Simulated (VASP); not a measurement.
Level of theory: AM05 GGA, VASP's PBE PAW potentials (set 64) (plane waves; VASP).

The input files of a VASP run:

**POSCAR**
```
HgS
1
    0.0000000000     2.9531853136     2.9531853136
    2.9531853136     0.0000000000     2.9531853136
    2.9531853136     2.9531853136     0.0000000000
Hg S
1 1
Direct
  0.0000000000   0.0000000000   0.0000000000
  0.2500000000   0.2500000000   0.2500000000
```

### INCAR
```
NSW = 60   # most ionic steps
SYSTEM = HgS
EDIFF = 1E-6   # SCF stop (eV)
LCHARG = .False.
ALGO = Normal   # blocked Davidson
SIGMA = 0.1   # width (eV)
GGA = AM   # AM05
ISMEAR = 1   # Methfessel-Paxton
NELM = 100
IBRION = 2   # conjugate gradients
PREC = Accurate
LASPH = .True.   # aspherical one-centre terms
ENCUT = 520   # plane-wave cut-off (eV)
LMAXMIX = 6
ISIF = 3
LREAL = .False.   # projection in real space or not
EDIFFG = -0.01   # ionic stop
LWAVE = .False.
```

KPOINTS:
```
Automatic mesh
0
Gamma
10 10 10
0 0 0
```

POTCAR, in this order: Hg S (PBE.64 set). Program: vasp_std.

Output of the run:

**OSZICAR**
```
       N       E                     dE             d eps       ncg     rms          rms(c)
DAV:   1     0.115954717833E+03    0.11595E+03   -0.89195E+03  1238   0.125E+03
DAV:   2    -0.126010405177E+00   -0.11608E+03   -0.10995E+03  1367   0.287E+02
DAV:   3    -0.513848780280E+01   -0.50125E+01   -0.49835E+01  1472   0.614E+01
DAV:   4    -0.517846141373E+01   -0.39974E-01   -0.39964E-01  1372   0.569E+00
DAV:   5    -0.517905984184E+01   -0.59843E-03   -0.59842E-03  1472   0.687E-01    0.104E+01
DAV:   6    -0.479419913934E+01    0.38486E+00   -0.80956E-01  1813   0.141E+01    0.781E+00
DAV:   7    -0.478404504573E+01    0.10154E-01   -0.16253E-01  1277   0.340E+00    0.333E+00
DAV:   8    -0.478149664156E+01    0.25484E-02   -0.19938E-02  1342   0.208E+00    0.254E-01
DAV:   9    -0.478123174432E+01    0.26490E-03   -0.26413E-03  1437   0.877E-01    0.759E-02
DAV:  10    -0.478126611637E+01   -0.34372E-04   -0.22461E-04  1292   0.175E-01    0.646E-02
DAV:  11    -0.478127550089E+01   -0.93845E-05   -0.15788E-05  1447   0.341E-02    0.533E-02
DAV:  12    -0.478129453045E+01   -0.19030E-04   -0.30181E-05  1252   0.550E-02    0.281E-02
DAV:  13    -0.478129420324E+01    0.32721E-06   -0.76201E-06  1422   0.246E-02
   1 F= -.47812942E+01 E0= -.47813603E+01  d E =-.478129E+01
```

**OUTCAR**
```
------------------------ aborting loop because EDIFF is reached ----------------------------------------
  FORCE on cell =-STRESS in cart. coord.  units (eV):
  Direction    XX          YY          ZZ          XY          YZ          ZX
  --------------------------------------------------------------------------------------
  Total       -0.0110224     -0.0110224     -0.0110224     -0.0000000     -0.0000000     -0.0000000
  in kB       -0.3428332     -0.3428332     -0.3428332     -0.0000000     -0.0000000     -0.0000000
  external PRESSURE =      -0.3428332 kB  Pullay stress =       0.0000000 kB
  volume of cell :       51.51
      direct lattice vectors                 reciprocal lattice vectors
     0.000000000  2.953185314  2.953185314    -0.169308711  0.169308711  0.169308711
     2.953185314  0.000000000  2.953185314     0.169308711 -0.169308711  0.169308711
     2.953185314  2.953185314  0.000000000     0.169308711  0.169308711 -0.169308711
  FREE ENERGIE OF THE ION-ELECTRON SYSTEM (eV)
  ---------------------------------------------------
  free  energy   TOTEN  =        -4.7812942032 eV

  energy  without entropy=       -4.7814925243  energy(sigma->0) =       -4.78136031

 reached required accuracy - stopping structural energy minimisation
```
(Selected blocks of OUTCAR.)

The compound is HgS in the zinc blende structure, metacinnabar; cinnabar is the stable form. It was relaxed first. The start is the result of an earlier pass.
